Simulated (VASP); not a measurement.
A run of VASP 6.6.1 is set up as follows.

INCAR

```
ALGO = Fast
DIPOL = 0.5 0.5 0.500
EDIFF = 1E-6
ENCUT = 520
GGA = PE
IDIPOL = 3
ISIF = 2
ISMEAR = 0
IVDW = 12
LASPH = True
LCHARG = False
LDIPOL = True
LREAL = False
LWAVE = False
NBANDS = 15
NELM = 100
PREC = Accurate
SIGMA = 0.1
```

File KPOINTS:

```
k-points
0
Gamma
  15 15 1
```

Contents of POSCAR:

```
SiTe2
1.0
    3.5088800671      0.0000000000      0.0000000000
   -1.7544400336      3.0387792770      0.0000000000
    0.0000000000      0.0000000000     32.0000000000
Si Te
1 2
Direct
    0.0000000000      0.0000000000      0.5000000000
    0.3333333333      0.6666666667      0.5598599553
    0.3333333333      0.6666666667      0.4401400447
```

Potentials or basis: VASP PAW PBE potentials, release 64 (Si, Te).

Launch:

```console
$ cat potpaw_PBE.64/Si/POTCAR potpaw_PBE.64/Te/POTCAR > POTCAR
$ mpirun -np 1 vasp_std > vasp.out
```

Task: Predict the band gap on the k mesh.

Result: None (metal or under the smearing width).

Task: Predict the dispersion energy per atom.

Result: -0.334 eV.

Task: Estimate the largest force.

Result: 0.005 eV/Å.

Forces on the atoms (eV/Å):
```
Si   0.000  0.000  0.000
Te   0.000  0.000  0.005
Te   0.000  0.000 -0.005
```

The run has no spin-orbit coupling, so splittings on Te are missing.

Cost: the PBE+D3(BJ) single point behind this (3 atoms in its input) took 2.2 min (wall time) on one MPI rank of Intel Xeon 6975P-C (Granite Rapids). The host was shared, so the time is rough.
